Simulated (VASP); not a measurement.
Method: PBE GGA, VASP's PBE PAW potentials (set 64) (plane waves; VASP).

VASP ran on this input.

File KPOINTS:
```
Automatic mesh
0
Gamma
11 11 11
0 0 0
```

**INCAR**
```
ALGO=Normal
EDIFF=1E-8
EDIFFG=-0.001
ENCUT=520
GGA=PE
IBRION=1
ISIF=2
ISMEAR=0
LASPH=.TRUE.
LCHARG=.FALSE.
LREAL=.FALSE.
LWAVE=.FALSE.
NELM=100
NSW=30
PREC=Accurate
SIGMA=0.05
SYSTEM=BN
```

POSCAR:
```
BN
1.0
  0.0000000000   1.8365719196   1.8365719196
  1.8365719196   0.0000000000   1.8365719196
  1.8365719196   1.8365719196   0.0000000000
B N
1 1
Cart
  0.0000000000   0.0000000000   0.0000000000
  0.9182859598   0.9182859598   0.9182859598
```

POTCAR, in this order: B N (PBE.64 set). Program: vasp_std.

What VASP printed:

File OUTCAR:
```
 ion  position               nearest neighbor table
   1  0.000  0.000  0.000-   2 1.59   2 1.59   2 1.59   2 1.59
   2  0.250  0.250  0.250-   1 1.59   1 1.59   1 1.59   1 1.59
  LATTYP: Found a face centered cubic cell.
 ALAT       =     3.6731438392
 Subroutine PRICEL returns:
 Original cell was already a primitive cell.
 Subroutine GETGRP returns: Found 24 space group operations
The static configuration has the point symmetry T_d .
The dynamic configuration has the point symmetry T_d .
 Subroutine INISYM returns: Found 24 space group operations
 Subroutine IBZKPT returns following result:
 Found     56 irreducible k-points:

 Following reciprocal coordinates:
            Coordinates               Weight
  0.000000  0.000000  0.000000      1.000000
  0.090909  0.000000  0.000000      8.000000
  0.181818  0.000000  0.000000      8.000000
  0.272727  0.000000  0.000000      8.000000
  0.363636  0.000000  0.000000      8.000000
  0.454545  0.000000  0.000000      8.000000
  0.090909  0.090909  0.000000      6.000000
  0.181818  0.090909  0.000000     24.000000
  0.272727  0.090909  0.000000     24.000000
...
```

**OSZICAR**
```
       N       E                     dE             d eps       ncg     rms          rms(c)
DAV:   1     0.996161687156E+01    0.99616E+01   -0.52798E+03   912   0.996E+02
DAV:   2    -0.181296323889E+02   -0.28091E+02   -0.26994E+02  1296   0.174E+02
DAV:   3    -0.183252710394E+02   -0.19564E+00   -0.19564E+00  1040   0.186E+01
DAV:   4    -0.183254672657E+02   -0.19623E-03   -0.19623E-03  1192   0.517E-01
DAV:   5    -0.183254673369E+02   -0.71118E-07   -0.71117E-07   984   0.742E-03    0.644E+00
DAV:   6    -0.175029118027E+02    0.82256E+00   -0.35054E+00  1144   0.135E+01    0.313E+00
DAV:   7    -0.174437553894E+02    0.59156E-01   -0.73615E-02  1112   0.273E+00    0.185E+00
DAV:   8    -0.174306555965E+02    0.13100E-01   -0.38998E-02  1056   0.179E+00    0.168E-01
DAV:   9    -0.174308379602E+02   -0.18236E-03   -0.63353E-04   928   0.255E-01    0.718E-02
DAV:  10    -0.174309190994E+02   -0.81139E-04   -0.14318E-04  1272   0.121E-01    0.149E-02
DAV:  11    -0.174309243700E+02   -0.52706E-05   -0.95644E-06  1048   0.294E-02    0.732E-03
DAV:  12    -0.174309243194E+02    0.50560E-07   -0.17419E-06  1104   0.106E-02    0.483E-04
DAV:  13    -0.174309243393E+02   -0.19826E-07   -0.30746E-08   920   0.199E-03    0.141E-04
DAV:  14    -0.174309243454E+02   -0.61351E-08   -0.12349E-09   448   0.411E-04
   1 F= -.17430924E+02 E0= -.17430924E+02  d E =-.174309E+02
```

### OUTCAR
```
------------------------ aborting loop because EDIFF is reached ----------------------------------------
  FORCE on cell =-STRESS in cart. coord.  units (eV):
  Direction    XX          YY          ZZ          XY          YZ          ZX
  --------------------------------------------------------------------------------------
  Total       -1.0541465     -1.0541465     -1.0541465      0.0000000     -0.0000000      0.0000000
  in kB     -136.3194253   -136.3194253   -136.3194253      0.0000000     -0.0000000      0.0000000
  external PRESSURE =    -136.3194253 kB  Pullay stress =       0.0000000 kB
  volume of cell :       12.39
      direct lattice vectors                 reciprocal lattice vectors
     0.000000000  1.836571920  1.836571920    -0.272246349  0.272246349  0.272246349
     1.836571920  0.000000000  1.836571920     0.272246349 -0.272246349  0.272246349
     1.836571920  1.836571920  0.000000000     0.272246349  0.272246349 -0.272246349
  FREE ENERGIE OF THE ION-ELECTRON SYSTEM (eV)
  ---------------------------------------------------
  free  energy   TOTEN  =       -17.4309243454 eV

  energy  without entropy=      -17.4309243454  energy(sigma->0) =      -17.43092435

 reached required accuracy - stopping structural energy minimisation
```
(Selected blocks of OUTCAR.)

The compound is BN in the zinc blende structure. This cell is one point of a volume scan, at 1.04 of the reference volume. The start is the result of an earlier pass.
